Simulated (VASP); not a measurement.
# Mg3SbP (antiperovskite type (invented)) (Pm-3m) in VASP: a series of runs, part 2 of 3

VASP 6.6.1. Earlier steps stand in the parts before.

**3. Single point, PBE**

This run uses another cell than the first one, of 23.28 Å³/atom, 0.860 times its volume.

Input file INCAR:

```
SYSTEM = Mg3SbP
PREC     = Accurate       ! precision mode
ENCUT    = 520            ! plane-wave cutoff, eV
EDIFF    = 1E-6           ! SCF threshold, eV
ISMEAR   = 0              ! smearing method
SIGMA    = 0.01           ! smearing width, eV
LREAL    = .FALSE.        ! projectors in reciprocal space
LASPH    = .TRUE.         ! aspherical terms in the spheres
NELM     = 80             ! most SCF steps
ALGO     = Normal         ! electronic algorithm
ISIF     = 2              ! what is computed and relaxed
LWAVE    = .FALSE.        ! write WAVECAR
LCHARG   = .FALSE.        ! write CHGCAR
GGA      = PE             ! functional
NBANDS   = 16             ! bands
```

Input file KPOINTS:

```
Automatic mesh
0
G
  8 8 8
  0 0 0
```

Input file POSCAR:

```
Mg3SbP
1.0
    4.8825498852      0.0000000000      0.0000000000
    0.0000000000      4.8825498852      0.0000000000
    0.0000000000      0.0000000000      4.8825498852
Sb P Mg
1 1 3
Direct
    0.0000000000      0.0000000000      0.0000000000
    0.5000000000      0.5000000000      0.5000000000
    0.5000000000      0.5000000000      0.0000000000
    0.5000000000      0.0000000000      0.5000000000
    0.0000000000      0.5000000000      0.5000000000
```

Potentials or basis: VASP PAW PBE potentials, release 64 (Sb, P, Mg).

On the command line:

```
> cat potpaw_PBE.64/Sb/POTCAR potpaw_PBE.64/P/POTCAR potpaw_PBE.64/Mg/POTCAR > POTCAR
> mpirun -np 1 vasp_std > vasp.out
```

OUTCAR:

```text
SYSTEM = Mg3SbP
   PREC = Accurate
   ENCUT = 520
   EDIFF = 1E-6
   ISMEAR = 0
   LREAL = .FALSE.
   LASPH = .TRUE.
   NELM = 80
   ISIF = 2
   GGA = PE

 ion  position               nearest neighbor table
   1  0.000  0.000  0.000-   3 3.45   4 3.45   5 3.45   4 3.45   5 3.45   3 3.45   5 3.45   5 3.45
                             3 3.45   4 3.45   4 3.45   3 3.45
   2  0.500  0.500  0.500-   3 2.44   4 2.44   5 2.44   3 2.44   4 2.44   5 2.44
   3  0.500  0.500  0.000-   2 2.44   2 2.44   4 3.45   5 3.45   1 3.45   4 3.45   5 3.45   1 3.45
                             4 3.45   4 3.45   1 3.45   5 3.45   5 3.45   1 3.45
   4  0.500  0.000  0.500-   2 2.44   2 2.44   3 3.45   5 3.45   1 3.45   3 3.45   1 3.45   3 3.45
                             5 3.45   3 3.45   1 3.45   5 3.45   1 3.45   5 3.45
   5  0.000  0.500  0.500-   2 2.44   2 2.44   3 3.45   4 3.45   1 3.45   3 3.45   1 3.45   4 3.45
                             1 3.45   1 3.45   3 3.45   4 3.45   3 3.45   4 3.45

  LATTYP: Found a simple cubic cell.
 ALAT       =     4.8825498852

  Lattice vectors:

 A1 = (   4.8825498852,   0.0000000000,   0.0000000000)
 A2 = (   0.0000000000,   4.8825498852,   0.0000000000)
 A3 = (   0.0000000000,   0.0000000000,   4.8825498852)

Analysis of symmetry for initial positions (statically):
=====================================================================
 Subroutine PRICEL returns:
 Original cell was already a primitive cell.

 Routine SETGRP: Setting up the symmetry group for a
 simple cubic supercell.

 Subroutine GETGRP returns: Found 48 space group operations
 (whereof 48 operations were pure point group operations)
 out of a pool of 48 trial point group operations.

The static configuration has the point symmetry O_h .

Analysis of symmetry for dynamics (positions and initial velocities):
=====================================================================
 Subroutine PRICEL returns:
 Original cell was already a primitive cell.

 Routine SETGRP: Setting up the symmetry group for a
 simple cubic supercell.

 Subroutine GETGRP returns: Found 48 space group operations
 (whereof 48 operations were pure point group operations)
 out of a pool of 48 trial point group operations.

The dynamic configuration has the point symmetry O_h .

 Subroutine INISYM returns: Found 48 space group operations
 (whereof 48 operations are pure point group operations),
 and found     1 'primitive' translations

----------------------------------------------------------------------------------------

                                     Primitive cell

  volume of cell :     116.3965

  direct lattice vectors                    reciprocal lattice vectors
     4.882549885  0.000000000  0.000000000     0.204811015  0.000000000  0.000000000
     0.000000000  4.882549885  0.000000000     0.000000000  0.204811015  0.000000000
     0.000000000  0.000000000  4.882549885     0.000000000  0.000000000  0.204811015

  length of vectors
     4.882549885  4.882549885  4.882549885     0.204811015  0.204811015  0.204811015

  position of ions in fractional coordinates (direct lattice)
     0.000000000  0.000000000  0.000000000
     0.500000000  0.500000000  0.500000000
     0.500000000  0.500000000  0.000000000
     0.500000000  0.000000000  0.500000000
     0.000000000  0.500000000  0.500000000

  ion indices of the primitive-cell ions
   primitive index   ion index
                 1           1
                 2           2
[... 31 lines left out ...]
            Coordinates               Weight
  0.000000  0.000000  0.000000      1.000000
  0.125000  0.000000  0.000000      6.000000
  0.250000  0.000000  0.000000      6.000000
  0.375000  0.000000  0.000000      6.000000
  0.500000  0.000000  0.000000      3.000000
  0.125000  0.125000  0.000000     12.000000
[... 16 lines left out ...]
  0.375000  0.375000  0.125000     24.000000
  0.500000  0.375000  0.125000     24.000000
 [... further k-points ...]
   k-points           NKPTS =     35   k-points in BZ     NKDIM =     35   number of bands    NBANDS=     16
   number of dos      NEDOS =    301   number of ions     NIONS =      5
   total plane-waves  NPLWV =  46656
   dimension x,y,z NGX =    36 NGY =   36 NGZ =   36
   dimension x,y,z NGXF=    72 NGYF=   72 NGZF=   72
   ions per type =               1   1   3
   NGX,Y,Z   is equivalent  to a cutoff of  12.26, 12.26, 12.26 a.u.
   NGXF,Y,Z  is equivalent  to a cutoff of  24.52, 24.52, 24.52 a.u.
 SYSTEM =  Mg3SbP
   PREC   = accura    normal or accurate (medium, high low for compatibility)
   ISTART =      0    job   : 0-new  1-cont  2-samecut
   ICHARG =      2    charge: 1-file 2-atom 10-const
   ISPIN  =      1    spin polarized calculation?
   LNONCOLLINEAR =      F non collinear calculations
   LSORBIT =      F    spin-orbit coupling
   LASPH  =      T    aspherical Exc in radial PAW
   ENCUT  =  520.0 eV  38.22 Ry    6.18 a.u.   9.08  9.08  9.08*2*pi/ulx,y,z
   NELM   =     80;   NELMIN=  2; NELMDL= -5     # of ELM steps
   EDIFF  = 0.1E-05   stopping-criterion for ELM
   LREAL  =      F    real-space projection
   EDIFFG = 0.1E-04   stopping-criterion for IOM
   NSW    =      0    number of steps for IOM
   IBRION =     -1    ionic relax: 0-MD 1-quasi-New 2-CG
   NFREE  =      0    steps in history (QN), initial steepest desc. (CG)
   ISIF   =      2    stress and relaxation
   ISYM   =      2    0-nonsym 1-usesym 2-fastsym
   POTIM  = 0.5000    time-step for ionic-motion
   TEBEG  =    0.0;   TEEND  =   0.0 temperature during run
   PSTRESS=    0.0 pullay stress
   NELECT =      16.0000    total number of electrons
   NUPDOWN=      -1.0000    fix difference up-down
   EMIN   =  10.00;   EMAX   =-10.00  energy-range for DOS
   EFERMI =   0.00;   METHOD = LEGACY
   ISMEAR =     0;   SIGMA  =   0.01  broadening in eV -4-tet -1-fermi 0-gaus
   EFERMI_NEDOS =   21; number of points for ismear=-14 and -15
   IALGO  =     38    algorithm
   IMIX   =      4    mixing-type and parameters
     AMIX     =   0.40;   BMIX     =  1.00
     AMIX_MAG =   1.60;   BMIX_MAG =  1.00
  volume/ion in A,a.u.               =      23.28       157.10
  Fermi-wavevector in a.u.,A,eV,Ry     =   0.844893  1.596615  9.712429  0.713843
  Thomas-Fermi vector in A             =   1.959993
   LORBIT       =      0    0 simple, 1 ext, 2 COOP (PROOUT), +10 PAW based schemes
   GGA     = PE    functional components
   LHFCALC =     F    Hartree Fock is set to
   AEXX    =    0.0000 exact exchange contribution
   IVDW    =     0    specifies the selected vdW correction
   LEPSILON=     F    determine dielectric tensor
   LRPA    =     F    only Hartree local field effects (RPA)
 non-spin polarized calculation
 Gauss-broadening in eV      SIGMA  =   0.01
  energy-cutoff  :      520.00
  volume of cell :      116.40
 maximum number of plane-waves:      3178
   NGX = 19   NGY = 19   NGZ = 19

 number of electron      15.9999997 magnetization

 Free energy of the ion-electron system (eV)
  ---------------------------------------------------
  ext. energy  EPLUGINS =         0.00000000
  ---------------------------------------------------
  free energy    TOTEN  =       -15.80553904 eV

  energy without entropy =      -15.80553899  energy(sigma->0) =      -15.80553902

 E-fermi :   4.2969     XC(G=0):  -8.9526

 val. band max:        4.2702001974   @ k =   0.0000   0.0000   0.0000
 cond. band min:       4.3229642555   @ k =   0.0000   0.0000   0.0000
 fundamental gap:      0.0527640581
 Fermi energy:         4.2969434205

 k-point     1 :       0.0000    0.0000    0.0000
  band No.  band energies     occupation
      1      -7.1014      2.00000
      2      -3.9848      2.00000
      3       0.4855      2.00000
      4       0.4855      2.00000
      5       0.4855      2.00000
      6       4.2702      1.99984
[... 433 lines left out ...]
      3      -0.7496      2.00000
      4      -0.7476      2.00000
      5       0.7666      2.00000
      6       2.7882      2.00000
[... 8 lines left out ...]
     15       9.9702      0.00000
     16      10.2847      0.00000

 [... further k-points ...]
[... 5 lines left out ...]
  --------------------------------------------------------------------------------------
  -------------------------------------------------------------------------------------
  Total       -0.0743976     -0.0743976     -0.0743976     -0.0000000     -0.0000000     -0.0000000
  in kB       -1.0240697     -1.0240697     -1.0240697     -0.0000000     -0.0000000     -0.0000000
  external PRESSURE =      -1.0240697 kB  Pullay stress =       0.0000000 kB

 VOLUME and BASIS-vectors are now :
 -----------------------------------------------------------------------------
  energy-cutoff  :      520.00
  volume of cell :      116.40
      direct lattice vectors                 reciprocal lattice vectors
     4.882549885  0.000000000  0.000000000     0.204811015  0.000000000  0.000000000
     0.000000000  4.882549885  0.000000000     0.000000000  0.204811015  0.000000000
     0.000000000  0.000000000  4.882549885     0.000000000  0.000000000  0.204811015

 POSITION                                       TOTAL-FORCE (eV/Angst)
 -----------------------------------------------------------------------------------
      0.00000      0.00000      0.00000         0.000000      0.000000      0.000000
      2.44127      2.44127      2.44127         0.000000      0.000000      0.000000
      2.44127      2.44127      0.00000         0.000000      0.000000      0.000000
      2.44127      0.00000      2.44127         0.000000      0.000000      0.000000
      0.00000      2.44127      2.44127         0.000000      0.000000      0.000000
 -----------------------------------------------------------------------------------
    total drift:                               -0.000000      0.000000      0.000000

  FREE ENERGIE OF THE ION-ELECTRON SYSTEM (eV)
  ---------------------------------------------------
  free  energy   TOTEN  =       -15.8055390432 eV

  energy  without entropy=      -15.8055389921  energy(sigma->0) =      -15.80553902
```

It took 61 s on 1 thread of Intel Xeon Platinum 8488C (Sapphire Rapids), shared host; peak memory 0.25 GiB.

Results:

| Item | Value |
| --- | --- |
| Free energy | -15.8055 eV |
| Pressure | -0.1 GPa |
| Band gap on the k mesh | 0.05 eV, direct |

Caveat: spin-orbit coupling is left out, which moves the levels of the heavy elements. A k mesh can miss the band edges.

(Continued in part 3 of 3.)
